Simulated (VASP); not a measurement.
VASP runs on Rb3Sb (space group P6_3/mmc) share one base input (PBEsol GGA, plane waves, VASP's PBE PAW potentials (set 64)) and change the settings named in each case.

### KPOINTS
```
Automatic mesh
0
gamma
 3 3 2
0 0 0
```

INCAR:
```
ALGO=Normal
EDIFF=1E-6
ENCUT=300
GGA=PS
ISIF=2
ISMEAR=-1
LASPH=.TRUE.
LCHARG=.FALSE.
LMAXMIX=4
LREAL=.FALSE.
LWAVE=.FALSE.
NELM=100
PREC=Accurate
SIGMA=0.136
SYSTEM=Rb3Sb
```

File POSCAR:
```
Rb3Sb
11.266630
  0.5658488829   0.0000000000   0.0000000000
 -0.2829244415   0.4900395238   0.0000000000
  0.0000000000   0.0000000000   1.0000000000
Rb Sb
6 2
Cart
  0.0000000000   0.0000000000   0.2500000000
  0.0000000000   0.0000000000   0.7500000000
 -0.0000002829   0.3266931792   0.5823400000
  0.2829247244   0.1633463446   0.4176600000
  0.2829247244   0.1633463446   0.0823400000
 -0.0000002829   0.3266931792   0.9176600000
 -0.0000002829   0.3266931792   0.2500000000
  0.2829247244   0.1633463446   0.7500000000
```

POTCAR, in this order: Rb_sv Sb (PBE.64 set). Program: vasp_std.

| change | E(σ→0) (eV/atom) | pressure (GPa) | −TS (eV) |
|---|---|---|---|
| base run | -2.2678 | -0.43 | -0.0774 |
| GGA removed, POTCAR Rb_sv Sb (LDA.64 set) | -2.3968 | -1.17 | -0.0788 |
| GGA_COMPAT = .FALSE., LNONCOLLINEAR = .TRUE., LSORBIT = .TRUE., MAGMOM = 0.0 0.0 0.0 0.0 0.0 0.0 0.0 0.0 0.0 0.0 0.0 0.0 0.0 0.0 0.0 0.0 0.0 0.0 0.0 0.0 0.0 0.0 0.0 0.0, program vasp_ncl | ___ | ___ | ___ |
| KPOINTS 4×4×2 Γ-centred mesh | -2.2691 | -0.43 | -0.0561 |

Problem. Complete the blanks.

Solution. 
- GGA_COMPAT = .FALSE., LNONCOLLINEAR = .TRUE., LSORBIT = .TRUE., MAGMOM = 0.0 0.0 0.0 0.0 0.0 0.0 0.0 0.0 0.0 0.0 0.0 0.0 0.0 0.0 0.0 0.0 0.0 0.0 0.0 0.0 0.0 0.0 0.0 0.0, program vasp_ncl, E(σ→0) (eV/atom): -2.3055
- GGA_COMPAT = .FALSE., LNONCOLLINEAR = .TRUE., LSORBIT = .TRUE., MAGMOM = 0.0 0.0 0.0 0.0 0.0 0.0 0.0 0.0 0.0 0.0 0.0 0.0 0.0 0.0 0.0 0.0 0.0 0.0 0.0 0.0 0.0 0.0 0.0 0.0, program vasp_ncl, pressure (GPa): -0.42
- GGA_COMPAT = .FALSE., LNONCOLLINEAR = .TRUE., LSORBIT = .TRUE., MAGMOM = 0.0 0.0 0.0 0.0 0.0 0.0 0.0 0.0 0.0 0.0 0.0 0.0 0.0 0.0 0.0 0.0 0.0 0.0 0.0 0.0 0.0 0.0 0.0 0.0, program vasp_ncl, −TS (eV): -0.0766

Energies of different potentials or functionals have different zeros.

The structure comes from a computed database's Rb3Sb entry (P6_3/mmc); how it stands against other phases isn't given here. The cell was not relaxed at this level.
